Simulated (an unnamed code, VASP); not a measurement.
# Ta2Ge in two plane-wave programs

Wanted: the spread between two codes on one cell, functional and k mesh. The cell is generated by rule, not measured, and may not be a known phase. The cell is taken from a series of VASP runs on this material, whose earlier steps may have relaxed, scaled or displaced it; both programs get it as it stands.

Method: plane waves, with VASP 6.6.1 beside it; single point at PBEsol and band structure at PBEsol, spin-orbit coupling, in the unnamed code.

**1. Set-up**

The structure is tetragonal, space group P4/mmm (No. 123). Conventional cell: a = 2.724 Å, b = 2.724 Å, c = 7.879 Å, α = 90.00°, β = 90.00°, γ = 90.00°. Ta has 1 Ge at 2.58 Å and 5 Ta at 2.71 to 2.72 Å nearest. Nearest to Ge lie 2 Ta at 2.58 Å and 4 Ge at 2.72 Å. Farther neighbours are not listed.

Coordinates:

```xyz
3
Lattice="2.7236 0.0000 0.0000 0.0000 2.7236 0.0000 0.0000 0.0000 7.8795" Properties=species:S:1:pos:R:3 pbc="T T T"
Ta    1.3618    1.3618    1.3558
Ta    1.3618    1.3618    6.5237
Ge    1.3618    1.3618    3.9397
```

**2. VASP: single point, PBEsol**

With cell and atoms fixed, the geometry can't cause a difference; cores, projectors, grids and the points listed under the comparison can.

Lines of VASP's logs that name or quote its potential files are left out.

Contents of INCAR:

```
SYSTEM = Ta2Ge
PREC = Accurate
ENCUT = 410
EDIFF = 1E-06
NELM = 100
ISMEAR = -5
SIGMA = 0.05
LREAL = .FALSE.
ALGO = Normal
GGA = PS
NBANDS = 31
LORBIT = 11
LWAVE = .FALSE.
LCHARG = .FALSE.
NEDOS = 2001
```

Contents of POSCAR:

```
Ta2Ge
1.0
    2.7236275156      0.0000000000      0.0000000000
    0.0000000000      2.7236275156      0.0000000000
    0.0000000000      0.0000000000      7.8794908950
Ta Ge
2 1
Direct
    0.5000000000      0.5000000000      0.1720717401
    0.5000000000      0.5000000000      0.8279282599
    0.5000000000      0.5000000000      0.5000000000
```

Contents of KPOINTS:

```
Automatic mesh
0
Gamma
14 14 5
0 0 0
```

Potentials, in the order of the species: Ta_pv and Ge_d (PBE family, release 64).

Started as:

```console
mpirun -np 1 vasp_std
```

Numbers of over 12 decimals in the logs are rounded to 6 here.

The program printed:

```text
[banner, memory and clock lines left out]
running    1 mpi-ranks, on    1 nodes
 distrk:  each k-point on    1 cores,    1 groups
 distr:  one band on    1 cores,    1 groups

 POSCAR found type information on POSCAR TaGe
 POSCAR found :  2 types and       3 ions
|                                                                             |
|               ----> ADVICE to this user running VASP <----                  |
|                                                                             |
|     You enforced a specific xc type in the INCAR file but a different       |
|     [... a line on the potential file left out ...]
|     I HOPE YOU KNOW WHAT YOU ARE DOING!                                     |
|                                                                             |

 LDA part: xc-table for (Slater+PW92), standard interpolation
 POSCAR, INCAR and KPOINTS ok, starting setup
 FFT: planning ... GRIDC
 FFT: planning ... GRID_SOFT
 FFT: planning ... GRID
 WAVECAR not read
 entering main loop
       N       E                     dE             d eps       ncg     rms          rms(c)
DAV:   1     0.290492159177E+03    0.29049E+03   -0.16272E+04  8638   0.202E+03
DAV:   2    -0.653459546989E+00   -0.29115E+03   -0.27793E+03  7009   0.523E+02
DAV:   3    -0.277034780746E+02   -0.27050E+02   -0.26580E+02  7923   0.101E+02
DAV:   4    -0.284595010644E+02   -0.75602E+00   -0.75524E+00  7652   0.179E+01
DAV:   5    -0.284711148962E+02   -0.11614E-01   -0.11615E-01  8336   0.244E+00    0.175E+01
DAV:   6    -0.278226833241E+02    0.64843E+00   -0.65484E-01  7709   0.525E+00    0.867E+00
DAV:   7    -0.276481966201E+02    0.17449E+00   -0.43303E-01  7987   0.446E+00    0.734E-01
DAV:   8    -0.276442789444E+02    0.39177E-02   -0.27558E-02  7970   0.105E+00    0.386E-01
DAV:   9    -0.276427533664E+02    0.15256E-02   -0.28625E-03  8303   0.396E-01    0.129E-01
DAV:  10    -0.276426130769E+02    0.14029E-03   -0.44746E-04  8061   0.133E-01    0.362E-02
DAV:  11    -0.276426287668E+02   -0.15690E-04   -0.24492E-05  8868   0.437E-02    0.157E-02
DAV:  12    -0.276426344326E+02   -0.56657E-05   -0.14515E-06  5557   0.991E-03    0.234E-03
DAV:  13    -0.276426335536E+02    0.87898E-06   -0.47499E-07  4587   0.861E-03
   1 F= -.27642634E+02 E0= -.27642634E+02  d E =0.000000E+00
|                                                                             |
|           W    W    AA    RRRRR   N    N  II  N    N   GGGG   !!!           |
|           W    W   A  A   R    R  NN   N  II  NN   N  G    G  !!!           |
|           W    W  A    A  R    R  N N  N  II  N N  N  G       !!!           |
|           W WW W  AAAAAA  RRRRR   N  N N  II  N  N N  G  GGG   !            |
|           WW  WW  A    A  R   R   N   NN  II  N   NN  G    G                |
|           W    W  A    A  R    R  N    N  II  N    N   GGGG   !!!           |
|                                                                             |
|     Tetrahedron method does not include variations of the Fermi             |
|     occupations, so forces and stress will be inaccurate. We suggest        |
|     using a different smearing scheme ISMEAR = 1 or 2 for metals in         |
|     relaxations.                                                            |
|                                                                             |
```

From OUTCAR (step 2):

```text
ion  position               nearest neighbor table
   1  0.500  0.500  0.172-   3 2.58   2 2.71
   2  0.500  0.500  0.828-   3 2.58   1 2.71
   3  0.500  0.500  0.500-   1 2.58   2 2.58

  LATTYP: Found a simple tetragonal cell.
 ALAT       =     2.7236275156
 C/A-ratio  =     2.8930133984

 Subroutine GETGRP returns: Found 16 space group operations
 (whereof 16 operations were pure point group operations)

The static configuration has the point symmetry D_4h.

 Found    108 irreducible k-points:

   k-points           NKPTS =    108   k-points in BZ     NKDIM =    108   number of bands    NBANDS=     31

   dimension x,y,z NGX =    18 NGY =   18 NGZ =   54
   dimension x,y,z NGXF=    36 NGYF=   36 NGZF=  108

   ENCUT  =  410.0 eV  30.13 Ry    5.49 a.u.   4.50  4.50 13.01*2*pi/ulx,y,z

   NELECT =      36.0000    total number of electrons

 k-points in reciprocal lattice and weights: Automatic mesh
   0.00000000  0.00000000  0.00000000       0.001
   0.07142857  0.00000000  0.00000000       0.004
   0.14285714  0.00000000  0.00000000       0.004
   0.21428571  0.00000000  0.00000000       0.004
   0.28571429  0.00000000  0.00000000       0.004
   0.35714286  0.00000000  0.00000000       0.004
   0.42857143  0.00000000  0.00000000       0.004
   0.50000000  0.00000000  0.00000000       0.002
   0.07142857  0.07142857  0.00000000       0.004
[...]
0.50000000  0.42857143  0.40000000       0.008
   0.50000000  0.50000000  0.40000000       0.002

 average (electrostatic) potential at core
       1 -36.7379       2 -36.7379       3 -73.4543

 E-fermi :   5.2565

 k-point     1 :       0.0000    0.0000    0.0000
  band No.  band energies     occupation
    ...
     14      -0.5010      2.00000
     15       2.3789      2.00000
     16       2.7067      2.00000
     17       3.2104      2.00000
     18       3.4972      2.00000
     19       7.9992      0.00000
     20       7.9992      0.00000
     21       9.0763      0.00000
     22      10.0304      0.00000
     23      10.0304      0.00000
    ...

 k-point     2 :       0.0714    0.0000    0.0000
  band No.  band energies     occupation
    ...
     14      -0.3605      2.00000
     15       2.4927      2.00000
     16       2.8371      2.00000
     17       3.3574      2.00000
     18       3.5289      2.00000
     19       7.2789      0.00000
     20       8.0368      0.00000
     21       9.5940      0.00000
     22       9.6692      0.00000
     23      10.0549      0.00000
    ...

 k-point     3 :       0.1429    0.0000    0.0000
  band No.  band energies     occupation
    ...
     14       0.0225      2.00000
     15       2.7611      2.00000
     16       3.1574      2.00000
     17       3.6523      2.00000
     18       3.8618      2.00000
     19       6.2254      0.00000
     20       8.1435      0.00000
     21       8.8154      0.00000
     22       9.2151      0.00000
     23      10.1154      0.00000
    ...

  Total        0.0622686      0.0622686     -0.4957523      0.0000000     -0.0000000      0.0000000
  in kB        1.7068148      1.7068148    -13.5888194      0.0000000     -0.0000000      0.0000000
  external PRESSURE =      -3.3917299 kB  Pullay stress =       0.0000000 kB

  energy-cutoff  :      410.00
  volume of cell :       58.45
      direct lattice vectors                 reciprocal lattice vectors
     2.723627516  0.000000000  0.000000000     0.367157401  0.000000000  0.000000000
     0.000000000  2.723627516  0.000000000     0.000000000  0.367157401  0.000000000
     0.000000000  0.000000000  7.879490895     0.000000000  0.000000000  0.126911753

 POSITION                                       TOTAL-FORCE (eV/Angst)
 -----------------------------------------------------------------------------------
      1.36181      1.36181      1.35584        -0.000000      0.000000     -0.064083
      1.36181      1.36181      6.52365         0.000000      0.000000      0.064083
      1.36181      1.36181      3.93975         0.000000      0.000000      0.000000
 -----------------------------------------------------------------------------------
    total drift:                                0.000000      0.000000      0.000000

  FREE ENERGIE OF THE ION-ELECTRON SYSTEM (eV)
  ---------------------------------------------------
  free  energy   TOTEN  =       -27.6426335536 eV

  energy  without entropy=      -27.6426335536  energy(sigma->0) =      -27.64263355

 total charge
# of ion       s       p       d       tot
------------------------------------------
    1        0.403   6.109   2.474   8.987
    2        0.403   6.109   2.474   8.987
    3        1.194   1.140  10.037  12.371
--------------------------------------------------
tot          2.001  13.359  14.984  30.344

[... 3 further parts left out ...]
```

With tetrahedra the forces and stress of a metal are not exact derivatives of the energy.

**3. The unnamed code: single point, PBEsol**

The unnamed code runs on its default PAW (the set named soft_2) files.

The same cell, functional, mesh and smearing now go to the unnamed code, which takes its cutoff from its data sets.

Contents of input.yaml:

```yaml
crystal:
  lattice:
    - [2.7236275156, 0.0, 0.0]
    - [0.0, 2.7236275156, 0.0]
    - [0.0, 0.0, 7.879490895]
  atoms:
    - { symbol: Ta, position: [0.5, 0.5, 0.1720717401] }
    - { symbol: Ta, position: [0.5, 0.5, 0.8279282599] }
    - { symbol: Ge, position: [0.5, 0.5, 0.5] }
hamiltonian:
  xc: pbesol
  pseudopotentials: { kind: paw }
kpoints:
  mp_grid: { grid: [14, 14, 5] }
scf:
  occupations: { method: tetrahedron }
output:
  forces: true
  stress: true
```

Started as:

```console
dft run input.yaml --threads 2 --pin off --max-ram 4608MiB --backend cpu --events-out ev --progress --plain --runs-dir out
```

The program printed:

```text
Warning: output.forces, output.stress, relax.cell or npt_langevin: where a Kohn–Sham band that disperses or a degenerate level is filled in part under the method tetrahedron, the forces or the stress that this run publishes need not agree with its energy (scf.occupations.method in the input reference, under Limitations); prefer a smearing scheme for the forces or the stress
Engine: dft, aarch64-unknown-linux-gnu
Pseudopotentials: kind: paw
Pseudopotential: Ta, paw, valence charge 13, recommended cutoff 420 eV (normal), Ta.paw
Pseudopotential: Ge, paw, valence charge 14, recommended cutoff 420 eV (normal), Ge.paw
Functional definition: PBEsol
  exchange = pbesol_x
  correlation = pbesol_c
Crystal: 3 atoms, lattice volume = 58.451 Å³
Basis set: ecut = 420 eV, 1167 PW (Γ), exchange–correlation on 40×40×108 points (8 copies of the dense FFT grid, shifted against one another)
Bands: 24, of which v1, the nominal top of the filled ones, is band 20 counted from 1 (19 counted from 0)
Symmetry: 16 space group operations
Space group: P4/mmm (ITA 123), of the structure as read, at distance tolerance 3.9e-5 Å
k-points: 108 of 980
Non-local potential: Ta, projectors of the file, l = 0: 3, l = 1: 2, l = 2: 2, l = 3: 1
Non-local potential: Ge, projectors of the file, l = 0: 2, l = 1: 2, l = 2: 3, l = 3: 1
PAW form: soft (Blöchl's): semilocal exchange-correlation on the pseudo side does not see the compensation charge
PAW frozen core: Ta, regenerated for the run's functional, and the local potential with it (the file was generated under x = pbe(κ = 0.804, μ = 0.219515), c = pbe(β = 0.066725))
PAW frozen core: Ge, regenerated for the run's functional, and the local potential with it (the file was generated under x = pbe(κ = 0.804, μ = 0.219515), c = pbe(β = 0.066725))
PAW one-centre angular grid: Ta, 590 points (default); XC on 64 Gauss nodes
PAW one-centre angular grid: Ge, 590 points (default); XC on 64 Gauss nodes
Initial density: superposition of atomic densities (neutral atoms: chi_scale 0, normalization atom), corrected by the library's trained network
Initial wavefunctions: pseudopotential atomic-orbital guess
Functional: x = pbesol(κ = 0.804, μ = 0.123457), c = pbesol(β = 0.046)
SCF iter   1: F=—  HF=-23864.099086 eV  |F-HF|=—  |Δ(HF+E_count)|=         —  Δρ=5.01e-3  dr2=1.44e-2  ethr=1.77e-3  ⟨swp⟩=6.0  Hψ=11809  notcnv=0
preconditioner: auto → Kerker (q_TF=auto, 2.561 Å⁻¹)  [metal: no gap  n_scr=18 (ndim 8)  ℏωp=18.2 eV  f_vac=0.000]
SCF iter   2: F=—  HF=-23864.097909 eV  |F-HF|=—  |Δ(HF+E_count)|=   1.18e-3  Δρ=3.10e-3  dr2=6.36e-3  ethr=3.60e-5  ⟨swp⟩=1.4  Hψ=3569  notcnv=0
SCF iter   3: F=—  HF=-23864.097437 eV  |F-HF|=—  |Δ(HF+E_count)|=   4.72e-4  Δρ=6.96e-4  dr2=4.86e-4  ethr=1.59e-5  ⟨swp⟩=2.1  Hψ=4328  notcnv=0
SCF iter   4: F=—  HF=-23864.097239 eV  |F-HF|=—  |Δ(HF+E_count)|=   1.98e-4  Δρ=3.12e-4  dr2=5.52e-5  ethr=1.21e-6  ⟨swp⟩=2.1  Hψ=4325  notcnv=0
SCF iter   5: F=—  HF=-23864.097237 eV  |F-HF|=—  |Δ(HF+E_count)|=   1.84e-6  Δρ=5.50e-5  dr2=2.37e-6  ethr=1.38e-7  ⟨swp⟩=2.6  Hψ=4069  notcnv=0
SCF iter   6: F=—  HF=-23864.097238 eV  |F-HF|=—  |Δ(HF+E_count)|=   8.92e-7  Δρ=1.63e-5  dr2=2.44e-7  ethr=5.92e-9  ⟨swp⟩=2.1  Hψ=4316  notcnv=0
SCF iter   7: F=-23864.097239 eV  HF=-23864.097239 eV  |F-HF|=5.09e-9  |Δ(HF+E_count)|=   6.49e-7  Δρ=2.97e-6  dr2=9.53e-9  ethr=2.50e-10  ⟨swp⟩=4.0  Hψ=8132  notcnv=0
SCF 1 converged in 7 iterations: F = -23864.097239 eV  dr2 = 9.53e-9
  greatest PAW one-centre occupation: 1.000 electrons in one spin orbital (limit 2), on the Ta atom at site 1 (counted from 0), in its partial waves of l = 0
SCF converged after 7 iterations
Stability not checked: this state was not tested for a lower state beside it, because cold or Methfessel-Paxton smearing, or corrected tetrahedra, fill the levels in a way that the test cannot read (fill_not_monotonic; see scf.lower_state_search)
Free energy (F): -23864.097239 eV
Harris-Foulkes:  -23864.097239 eV  (|F-HF|=5.09e-9)
Internal energy: -23864.097245 eV  (E = F + TS)
E sigma→0 (E₀):  -23864.097239 eV
Entropy (-TS):   0.000006 eV (0.002 meV/atom)
Fermi energy:    14.753848 eV
--- Per-component energies (eV) ---
  E_band       = -374.214120
  E_kinetic    = 842.546921
  E_local      = -3527.619454  (includes V_loc(G=0)·N_el)
  E_nonlocal   = 456.106130
  E_hartree    = 1433.020650
  E_xc         = -507.733598
  E_vxc        = -470.786712  (∫ρ·V_xc dr)
  E_paw        = -18522.746370  (= ΣΔE_a)
  E_vpaw       = -540.503807  (= ΣTr[D̂ρ^β])
  E_aug_tail   = 0.000640  (compensation charges beyond the density's cutoff)
  E_ewald      = -4039.017394
  E_core_change = 1.345229  (= ΣΔE_core)
  E_smearing   = 0.000006  (= −TS)
  E_closure    = -0.000000  (closes the sum)
  Σ components = -23864.097239   (vs F -23864.097239, Δ=0.00e0)
--- Forces (eV/Å), atoms counted from 1 ---
  atom   1  Ta     0.00000000     0.00000000    -0.06814714
  atom   2  Ta     0.00000000     0.00000000     0.06814714
  atom   3  Ge     0.00000000    -0.00000000     0.00000000
  max |Σ_I F_I| component: 2.21e-29 eV/Å
--- Stress (GPa, compression-positive) ---
        0.198287       0.000000       0.000000
        0.000000       0.198287       0.000000
        0.000000       0.000000      -1.261154
  P = ⅓ Tr σ = -0.2882 GPa (-2.882 kbar)
--- Band table (eV; the first three rows and the last of 108) ---
  k-point 0: bands = [... 16 lower, 11.8779, 12.1984, 12.7012, 12.9923, 17.5018, 17.5018, 18.5644, 19.5364]
  k-point 1: bands = [... 16 lower, 11.6592, 12.1998, 12.6994, 13.2222, 17.5577, 17.5577, 18.4879, 19.3741]
  k-point 2: bands = [... 16 lower, 11.2895, 12.2021, 12.6965, 13.5413, 17.6648, 17.6648, 18.3476, 19.1170]
  k-point 107: bands = [... 16 lower, 12.3507, 12.3507, 13.1697, 13.1697, 13.5225, 17.0266, 17.0266, 19.1829]
```

Wall time 2.9 s (2 threads of Arm Neoverse V2, shared host); peak memory 0.41 GiB.

The run ends at a pressure of -0.29 GPa, with forces up to 0.068 eV/Å.

**4. Differences**

Known differences besides the potentials themselves: the data sets hold 40 valence electrons in the unnamed code (default PAW (the set named soft_2) files) and 36 in VASP; the cutoff is 420 eV in the unnamed code and 410 eV in VASP; the unnamed code makes its cores anew for this functional, VASP keeps those of its PBE data sets; VASP leaves aspherical gradient terms in its spheres out (LASPH is not set), the unnamed code keeps them. Total energies have different zeros and are not compared.

Both answers:

```
      quantity  unnamed  VASP  difference
pressure (GPa)   -0.29  -0.34       +0.05
```

Forces (eV/Å; atoms numbered as in POSCAR):

```
atom       unnamed x, y, z          VASP x, y, z
 Ta1  0.000, 0.000, -0.068  0.000, 0.000, -0.064
 Ta2   0.000, 0.000, 0.068   0.000, 0.000, 0.064
 Ge3   0.000, 0.000, 0.000   0.000, 0.000, 0.000
```

The forces differ by 1.9 meV/Å r.m.s., which is 6.4 % of the r.m.s. force of 0.03 eV/Å (both taken over all components). The unnamed code's pressure holds a Pulay correction of 0.04 GPa; VASP's holds none.

**5. The unnamed code: band structure, PBEsol, spin-orbit coupling**

A single point gives forces, pressure and levels at one fixed geometry, so differences don't come from the geometry; what else differs is listed under the comparison.

The cell is taken from a series of VASP runs on this material, whose earlier steps may have relaxed, scaled or displaced it; both programs get it as it stands.

Contents of input.yaml:

```yaml
crystal:
  lattice:
    - [2.7236275156, 0.0, 0.0]
    - [0.0, 2.7236275156, 0.0]
    - [0.0, 0.0, 7.879490895]
  atoms:
    - { symbol: Ta, position: [0.5, 0.5, 0.1720717401] }
    - { symbol: Ta, position: [0.5, 0.5, 0.8279282599] }
    - { symbol: Ge, position: [0.5, 0.5, 0.5] }
hamiltonian:
  xc: pbesol
  pseudopotentials: { kind: paw_fr }
magnetization:
  noncollinear: true
  spin_orbit: true
kpoints:
  mp_grid: { grid: [8, 8, 3] }
  band_path:
    path:
      - [0.0, 0.0, 0.0]
      - [0.0, 0.13333, 0.0]
      - [0.0, 0.3, 0.0]
      - [0.0, 0.46667, 0.0]
      - [0.1, 0.5, 0.0]
      - [0.26667, 0.5, 0.0]
      - [0.43333, 0.5, 0.0]
      - [0.43333, 0.43333, 0.0]
      - [0.26667, 0.26667, 0.0]
      - [0.1, 0.1, 0.0]
      - [0.0, 0.0, 0.03333]
      - [0.0, 0.0, 0.2]
      - [0.0, 0.0, 0.36667]
      - [0.0, 0.0, 0.5]
      - [0.0, 0.16667, 0.5]
      - [0.0, 0.3, 0.5]
      - [0.0, 0.46667, 0.5]
      - [0.1, 0.5, 0.5]
      - [0.26667, 0.5, 0.5]
      - [0.43333, 0.5, 0.5]
      - [0.43333, 0.43333, 0.5]
      - [0.26667, 0.26667, 0.5]
      - [0.1, 0.1, 0.5]
      - [0.0, 0.5, 0.03333]
      - [0.0, 0.5, 0.2]
      - [0.0, 0.5, 0.36667]
      - [0.5, 0.5, 0.0]
      - [0.5, 0.5, 0.16667]
      - [0.5, 0.5, 0.33333]
      - [0.5, 0.5, 0.5]
    npoints: 1
scf:
  occupations: { method: fermi_dirac, width: 0.05 }
  n_extra_bands: 14
output:
  forces: true
  stress: true
  eigenvalues: true
```

The program printed:

```text
[...]
non-collinear run that drives no moment, with spin-orbit: no starting moment large enough to seed its density (crystal.atoms[].spin), no starting occupations that ask for one, no magnetisation constraint and no magnetic field, so the semilocal B_xc is pinned to zero
Crystal: 3 atoms, lattice volume = 58.451 Å³
[...]
k-point 1: bands = [... 36 lower, 12.6366, 12.6366, 13.4414, 13.4414, 17.4587, 17.4587, 17.7914, 17.7914, ... 10 higher]
  k-point 2: bands = [... 36 lower, 13.0728, 13.0728, 13.1476, 13.1476, 15.9854, 15.9854, 17.6288, 17.6288, ... 10 higher]
  k-point 29: bands = [... 36 lower, 13.2705, 13.2705, 13.5070, 13.5070, 13.7745, 13.7745, 16.6362, 16.6362, ... 10 higher]
[key lines of the parts left out:]
SCF converged after 9 iterations
Magnetization: |M| = 0.0000 μB,  M = (+0.0000, +0.0000, +0.0000) μB
Free energy (F): -23908.372872 eV
Fermi energy:    14.670376 eV
P = ⅓ Tr σ = -0.3033 GPa (-3.033 kbar)
```

Wall time 13 s (2 threads); peak memory 0.56 GiB; 26 s of CPU time.

[end of part 1 of 2]

[Lines on the potential files, build, host, timing and source positions are cut from VASP's logs without a mark.]

[Logs are printed without paths, hosts, clocks, repeated set-up lines and the standing remarks that a program may print on its own settings, such as how far it seeks lower states.]

[Hosts, paths, dates, database ids (printed as entryN), source tags and the programs' standing remarks are cut or masked in the printed files.]
